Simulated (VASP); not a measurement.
# MgTe (relaxed from the NiAs structure, space group P6_3/mmc): computed properties

Calculation: r2SCAN meta-GGA, VASP's PBE PAW potentials (set 64) (plane waves; VASP).

```json
{
  "space_group": "P6_3/mmc (194)",
  "cell": "a = b = 4.2098 Å, c = 6.8483 Å, α = β = 90.00°, γ = 120.00°",
  "volume_per_atom": "26.28 Å^3/atom",
  "band gap (over mesh and band path)": "1.35 eV",
  "smallest direct gap (over mesh and band path)": "2.69 eV",
  "band_edge_character": "indirect, Γ to K",
  "density": "4.80 g/cm³"
}
```

```
MgTe
1.0
    4.20983     0.00000     0.00000
   -2.10491     3.64582     0.00000
    0.00000     0.00000     6.84826
Mg Te
2 2
Direct
  0.00000   0.00000   0.00000
  0.00000   0.00000   0.50000
  0.33333   0.66667   0.25000
  0.66667   0.33333   0.75000
```

Unless said otherwise, spin-orbit coupling is left out, though it shifts the bands of the heavy elements here.

The structure was generated: MgTe was put into the NiAs type (P6_3/mmc), which need not be its known phase. It was relaxed first, which changed the volume by +7 %. Symmetry was kept, so distortions that lower it aren't found.
